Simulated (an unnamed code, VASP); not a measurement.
One calculation of InS3F4, two programs

```
In S F
1.0
     4.86984    0.00000    0.00000
     0.00000    4.86984    0.00000
     0.00000    0.00000    4.86984
In S F
1 3 4
Direct
  0.00000 0.00000 0.00000
  0.00000 0.50000 0.50000
  0.50000 0.00000 0.50000
  0.50000 0.50000 0.00000
  0.50000 0.50000 0.50000
  0.50000 0.00000 0.00000
  0.00000 0.00000 0.50000
  0.00000 0.50000 0.00000
```

Change from the starting cell: species swapped into the Mg3NiO4 type (Pm-3m, No. 221).

Alike in both runs: task single point; functional PBE; k mesh 4 × 4 × 4; occupations gaussian, width 0.1 eV; no spin polarisation.

|  | VASP | unnamed code |
| --- | --- | --- |
| version | VASP 6.6.1 | unnamed code |
| potentials or method | VASP PAW PBE potentials, release 64 (In_d, S, F) | scalar-relativistic, plane waves, PAW |
| plane-wave cutoff (eV) | 520 | 420 |
| valence electrons in the cell | 59 | 59 |

The unnamed code gave:

```
gap on the k mesh at the Fermi level (eV) : none
pressure (GPa)                            : 9.2
```

What did VASP give for the same quantities?

gap on the k mesh at the Fermi level (eV): none; pressure (GPa): 8.9.

A gap of «none» marks a metal or a gap that the smearing closes.

Caveats: an odd number of electrons without spin polarisation forces a metal; a magnetic or distorted state may lie lower.

Cost of the runs:

- unnamed code: 1.6 s of wall time on 1 thread of an Intel Xeon 6975P-C (Granite Rapids), started by `dft run input.yaml --threads 1 --pin off --max-ram 2048MiB --backend cpu --events-out ev --progress --plain --runs-dir out`.

Each run was timed once on a host shared with other jobs, which can slow it. A run may also have computed things that aren't shown. The unnamed code was a development build.
